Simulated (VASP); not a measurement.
```xyz
5
Lattice="5.3008 0.0000 0.0000 0.0000 5.3008 0.0000 0.0000 0.0000 5.3008" Properties=species:S:1:pos:R:3 pbc="T T T"
K      2.6504     0.0000     0.0000
K      0.0000     2.6504     0.0000
K      0.0000     0.0000     2.6504
I      2.6504     2.6504     2.6504
O      0.0000     0.0000     0.0000
```

Method: r2SCAN meta-GGA, VASP's PBE PAW potentials (set 64) (plane waves; VASP). Numerical set-up: 520 eV cut-off, 5×5×5 Γ-centred mesh, tetrahedra with Blöchl corrections, potentials K_sv I O.

Unless said otherwise, spin-orbit coupling is left out, though it shifts the bands of the heavy elements here.

Task: Give the energies of bands 15 to 23 at the high-symmetry points, in eV from the valence-band maximum.

Result: 
```
band      Γ      X      M      R
----  -----  -----  -----  -----
15    -3.60  -4.24  -4.08  -3.88
16    -3.60  -3.67  -4.08  -3.88
17    -3.60  -3.67  -3.73  -3.88
18     0.00  -0.71  -0.71  -0.91
19     0.00  -0.12  -0.71  -0.91
20     0.00  -0.12  -0.19  -0.91
21     1.58   2.86   3.66   3.68
22     2.45   3.28   3.87   3.68
23     2.45   4.58   5.10   3.68
```

The gap is direct, 1.58 eV, from the valence maximum at Γ to the conduction minimum at Γ.

The structure comes from a computed database's K3IO entry (Pm-3m); how it stands against other phases isn't given here. It was relaxed first.
